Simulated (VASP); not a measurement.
The cell holds one Si (diamond) (110) slab, with vacuum along c, ions free to move until forces fall under 0.03 eV/Å, no reconstruction beyond this cell, dipole correction on.

Consider the following.

```
CELL_PARAMETERS angstrom
      5.46854     0.00000     0.00000
      0.00000     3.86684     0.00000
      0.00000     0.00000    26.70420
ATOMIC_POSITIONS crystal
  Si 0.14176 0.00000 0.67295
  Si 0.35824 0.50000 0.67295
  Si 0.63244 0.50000 0.60791
  Si 0.86756 0.00000 0.60791
  Si 0.12600 0.00000 0.53633
  Si 0.37400 0.50000 0.53633
  Si 0.62600 0.50000 0.46367
  Si 0.87400 0.00000 0.46367
  Si 0.13244 0.00000 0.39209
  Si 0.36756 0.50000 0.39209
  Si 0.64176 0.50000 0.32705
  Si 0.85824 0.00000 0.32705
```

Computed with PBE GGA, VASP's PBE PAW potentials (set 64) (plane waves; VASP). Numerical set-up: 400 eV cut-off, 5×7×1 Γ-centred mesh, first-order Methfessel-Paxton smearing of 0.10 eV, potentials Si.

```json
{
 "surface_energy": "109 meV/Å²",
 "work_function": "4.76 eV",
 "band gap (on the k-mesh)": "none (metal, semimetal or under 0.01 eV)"
}
```

The cell is a thin slab with vacuum, built from Si (diamond): (110) face.
